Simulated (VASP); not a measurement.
Level of theory: vdW-DF-cx, VASP's PBE PAW potentials (set 64) (plane waves; VASP 6.6.1).

Input for VASP

INCAR:
```
# general
SYSTEM  =V
PREC    =Accurate
ENCUT   =520
LREAL   =.False.   # projection in real space or not
LASPH   =.True.   # aspherical one-centre terms

# electronic loop
EDIFF   =1E-6
NELM    =100
ALGO    =Normal
LMAXMIX =4   # l cut-off of mixed one-centre charges

# smearing
ISMEAR  =1   # Methfessel-Paxton
SIGMA   =0.1   # width (eV)

# functional
GGA     =CX
LUSE_VDW=.True.
AGGAC   =0.0

# ions
IBRION  =2   # conjugate gradients
NSW     =60
ISIF    =3   # ions, shape and volume
EDIFFG  =-0.01   # ionic stop

# output
LWAVE   =.False.
LCHARG  =.False.
```

POSCAR:
```
V
1
   -1.5150000000     1.5150000000     1.5150000000
    1.5150000000    -1.5150000000     1.5150000000
    1.5150000000     1.5150000000    -1.5150000000
V
1
Direct
  0.0000000000   0.0000000000   0.0000000000
```

### KPOINTS
```
K-points
0
Gamma
  15 15 15
```

POTCAR, in this order: V_sv (PBE.64 set). Program: vasp_std.

The resulting files:

### OSZICAR
```
       N       E                     dE             d eps       ncg     rms          rms(c)
DAV:   1     0.896151772916E+02    0.89615E+02   -0.73869E+03  2408   0.142E+03
DAV:   2    -0.619854831689E+01   -0.95814E+02   -0.94114E+02  2476   0.369E+02
DAV:   3    -0.768364919038E+01   -0.14851E+01   -0.14302E+01  2508   0.541E+01
DAV:   4    -0.769467635508E+01   -0.11027E-01   -0.11025E-01  2466   0.470E+00
DAV:   5    -0.769478629586E+01   -0.10994E-03   -0.10994E-03  2500   0.492E-01    0.180E+01
DAV:   6    -0.621314641070E+01    0.14816E+01   -0.63049E+00  2410   0.372E+01    0.140E+00
DAV:   7    -0.619616771922E+01    0.16979E-01   -0.26066E-02  2414   0.285E+00    0.896E-01
DAV:   8    -0.618780235336E+01    0.83654E-02   -0.68675E-03  2432   0.138E+00    0.503E-02
DAV:   9    -0.618785231470E+01   -0.49961E-04   -0.66619E-05  2422   0.134E-01    0.283E-02
DAV:  10    -0.618786387077E+01   -0.11556E-04   -0.11003E-05  2420   0.389E-02    0.240E-03
DAV:  11    -0.618786419336E+01   -0.32259E-06   -0.17719E-07  1214   0.677E-03
   1 F= -.61878642E+01 E0= -.61882156E+01  d E =-.618786E+01
       N       E                     dE             d eps       ncg     rms          rms(c)
DAV:   1    -0.112454874567E+02   -0.50576E+01   -0.10633E+02  2400   0.174E+02    0.293E+01
DAV:   2    -0.630214081044E+01    0.49433E+01   -0.16617E+01  2404   0.683E+01    0.556E+00
DAV:   3    -0.618864395222E+01    0.11350E+00   -0.30154E-01  2406   0.800E+00    0.447E+00
DAV:   4    -0.616245135389E+01    0.26193E-01   -0.47822E-02  2402   0.333E+00    0.298E-01
DAV:   5    -0.616247851111E+01   -0.27157E-04   -0.40435E-03  2432   0.933E-01    0.110E-01
DAV:   6    -0.616235552922E+01    0.12298E-03   -0.12757E-04  2402   0.176E-01    0.161E-02
DAV:   7    -0.616235231252E+01    0.32167E-05   -0.56876E-06  2428   0.338E-02    0.235E-03
DAV:   8    -0.616235300510E+01   -0.69258E-06   -0.41210E-08  1200   0.314E-03
   2 F= -.61623530E+01 E0= -.61630869E+01  d E =0.255112E-01
       N       E                     dE             d eps       ncg     rms          rms(c)
DAV:   1    -0.795213049213E+01   -0.17898E+01   -0.37054E+01  2400   0.113E+02    0.135E+01
DAV:   2    -0.625303450403E+01    0.16991E+01   -0.82524E+00  2402   0.407E+01    0.230E+00
DAV:   3    -0.623288329982E+01    0.20151E-01   -0.34286E-02  2400   0.287E+00    0.114E+00
DAV:   4    -0.622506663419E+01    0.78167E-02   -0.17992E-02  2402   0.194E+00    0.182E-01
DAV:   5    -0.622510556058E+01   -0.38926E-04   -0.77116E-04  2432   0.411E-01    0.387E-02
DAV:   6    -0.622507589821E+01    0.29662E-04   -0.10041E-04  2408   0.146E-01    0.110E-02
DAV:   7    -0.622507634096E+01   -0.44275E-06   -0.48827E-07  1238   0.120E-02
   3 F= -.62250763E+01 E0= -.62254696E+01  d E =-.372121E-01
       N       E                     dE             d eps       ncg     rms          rms(c)
DAV:   1    -0.622551119138E+01   -0.43529E-03   -0.90728E-03  2400   0.170E+00    0.232E-01
DAV:   2    -0.622509637054E+01    0.41482E-03   -0.18159E-03  2406   0.634E-01    0.446E-02
DAV:   3    -0.622509165060E+01    0.47199E-05   -0.56153E-06  2364   0.337E-02    0.273E-02
DAV:   4    -0.622508946664E+01    0.21840E-05   -0.38975E-06  2358   0.274E-02    0.164E-03
DAV:   5    -0.622508937958E+01    0.87069E-07   -0.68263E-08  1200   0.393E-03
   4 F= -.62250894E+01 E0= -.62254825E+01  d E =-.372252E-01
```

**OUTCAR**
```
------------------------ aborting loop because EDIFF is reached ----------------------------------------
  FORCE on cell =-STRESS in cart. coord.  units (eV):
  Direction    XX          YY          ZZ          XY          YZ          ZX
  --------------------------------------------------------------------------------------
  Total        0.0023578      0.0023578      0.0023578     -0.0000000      0.0000000     -0.0000000
  in kB        0.2911667      0.2911667      0.2911667     -0.0000000      0.0000000     -0.0000000
  external PRESSURE =       0.2911667 kB  Pullay stress =       0.0000000 kB
  volume of cell :       12.97
      direct lattice vectors                 reciprocal lattice vectors
    -1.480268873  1.480268873  1.480268873     0.000000000  0.337776474  0.337776474
     1.480268873 -1.480268873  1.480268873     0.337776474  0.000000000  0.337776474
     1.480268873  1.480268873 -1.480268873     0.337776474  0.337776474  0.000000000
 POSITION                                       TOTAL-FORCE (eV/Angst)
 -----------------------------------------------------------------------------------
      0.00000      2.96054      0.00000         0.000000     -0.000000      0.000000
 -----------------------------------------------------------------------------------
    total drift:                                0.000000      0.000000     -0.000000
  FREE ENERGIE OF THE ION-ELECTRON SYSTEM (eV)
  ---------------------------------------------------
  free  energy   TOTEN  =        -6.2250893796 eV

  energy  without entropy=       -6.2262686556  energy(sigma->0) =       -6.22548247

 reached required accuracy - stopping structural energy minimisation
```
(Selected blocks of OUTCAR.)

**CONTCAR**
```
V
   1.00000000000000
    -1.4802688729146096    1.4802688729146096    1.4802688729146096
     1.4802688729146096   -1.4802688729146096    1.4802688729146096
     1.4802688729146096    1.4802688729146096   -1.4802688729146096
  V
     1
Direct
     1.0000000000000000    0.0000000000000000    1.0000000000000000
```

### OUTCAR
```
 val. band max:       10.0129341589   @ k =  -0.2667   0.2667   0.1333

 cond. band min:      10.0301320847   @ k =  -0.3333   0.3333   0.0667


 Fermi energy:        10.0271062651

 k-point     1 :       0.0000    0.0000    0.0000
  band No.  band energies     occupation
      1     -53.3899      2.00000
      2     -26.7575      2.00000
      3     -26.7575      2.00000
      4     -26.7575      2.00000
      5       3.3948      2.00000
      6      10.4472     -0.00000
      7      10.4472     -0.00000
      8      10.4472     -0.00000
      9      12.5584      0.00000
     10      12.5584      0.00000

 k-point     2 :       0.0667    0.0000    0.0000
  band No.  band energies     occupation
      1     -53.3800      2.00000
      2     -26.8038      2.00000
      3     -26.7715      2.00000
      4     -26.7579      2.00000
      5       3.5809      2.00000
      6      10.3664     -0.00002
      7      10.4297     -0.00000
      8      10.5820     -0.00000
      9      12.4652      0.00000
     10      12.5635      0.00000

 k-point     3 :       0.1333    0.0000    0.0000
  band No.  band energies     occupation
      1     -53.3518      2.00000
      2     -26.9335      2.00000
      3     -26.8109      2.00000
      4     -26.7589      2.00000
      5       4.1152      2.00000
      6      10.1445     -0.07005
      7      10.3428     -0.00008
      8      10.9743     -0.00000
      9      12.2770      0.00000
     10      12.5832      0.00000

 k-point     4 :       0.2000    0.0000    0.0000
  band No.  band energies     occupation
      1     -53.3102      2.00000
      2     -27.1217      2.00000
      3     -26.8685      2.00000
      4     -26.7605      2.00000
      5       4.9160      2.00000
      6       9.8331      2.01932
      7      10.1490     -0.07091
      8      11.5867     -0.00000
      9      12.1796      0.00000
     10      12.6263      0.00000

 k-point     5 :       0.2667    0.0000    0.0000
...
```

Energy and stress use the plane-wave basis of the starting cell.

The compound is V in the bcc structure. This run relaxes it. Symmetry was kept, so distortions that lower it aren't found. The run is not spin-polarised, so no magnetic state was tried.
